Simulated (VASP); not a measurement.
Computed with PBE GGA, VASP's PBE PAW potentials (set 64) (plane waves; VASP).

VASP ran on this input.

File POSCAR:
```
Li
1
   -1.7454010000     1.7414060000     1.7238140000
    1.7454010000    -1.7414060000     1.7238140000
    1.7454010000     1.7414060000    -1.7238140000
Li
1
Direct
  0.0000000000   0.0000000000   0.0000000000
```

**KPOINTS**
```
Automatic mesh
0
G
13 13 13
0 0 0
```

INCAR:
```
! general
SYSTEM = Li
PREC   = Accurate
ENCUT  = 520
LREAL  = .FALSE.
LASPH  = .TRUE.
ISYM   = 0

! electronic loop
EDIFF  = 1E-6
NELM   = 100
ALGO   = Normal

! smearing
ISMEAR = 1
SIGMA  = 0.1

! functional
GGA    = PE

! ions
ISIF   = 2

! output
LWAVE  = .FALSE.
LCHARG = .FALSE.
```

POTCAR, in this order: Li_sv (PBE.64 set). Program: vasp_std.

Q: Predict the energy per atom (σ→0), band gap (on the k-mesh).

A: 
| Property | Result |
|---|---|
| energy per atom (σ→0) | -183.8 kJ/mol-atom |
| band gap (on the k-mesh) | none (metal, semimetal or under 0.01 eV) |

OSZICAR:
```
...
DAV:   3    -0.190222452383E+01   -0.12306E+00   -0.12269E+00 13940   0.916E+00
DAV:   4    -0.190631302549E+01   -0.40885E-02   -0.40866E-02 14285   0.142E+00
DAV:   5    -0.190635944928E+01   -0.46424E-04   -0.46425E-04 14005   0.134E-01    0.233E-01
DAV:   6    -0.190521258125E+01    0.11469E-02   -0.29194E-04 18425   0.110E-01    0.132E-01
DAV:   7    -0.190465795355E+01    0.55463E-03   -0.70008E-04 20170   0.167E-01    0.279E-02
DAV:   8    -0.190465543614E+01    0.25174E-05   -0.10801E-05 11200   0.360E-02    0.180E-03
DAV:   9    -0.190465585286E+01   -0.41672E-06   -0.60852E-07  8725   0.116E-02
   1 F= -.19046559E+01 E0= -.19046703E+01  d E =0.432208E-04
```

The compound is Li in the bcc structure. The cell was not relaxed at this level and is slightly strained from cubic to orthorhombic (Immm). The run is one of a series of settings (ISYM = 0 against the base run), some of them coarse on purpose.
